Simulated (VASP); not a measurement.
A 63-atom supercell of SiC (zinc blende) holds O on the C site with a neighbouring Si vacancy in charge state +0. It is relaxed twice, once without spin polarisation (moment 0) and once spin-polarised with the total moment held at 2 μB. All values below come from PBE GGA, VASP's PBE PAW potentials (set 64) (plane waves; VASP). Numerical set-up: PREC = Normal, LREAL = Auto, ISYM = 0, EDIFF = 1E-5, 400 eV cut-off, 1×1×1 Γ-centred mesh, Gaussian smearing of 0.050 eV, potentials Si C O.

The supercell is sampled at Γ alone, which is coarse: total energies, pressure and levels can be off, energies of defects by several tenths of an eV.

Problem. Which spin state lies lower, and by how much?

Solution. The state with 2 μB lies lower, by 0.43 eV. The run without spin polarisation has partly filled levels at the Fermi energy, so this difference is not the gap to a true singlet state.

The cell is a supercell with a defect, built from SiC (zinc blende).
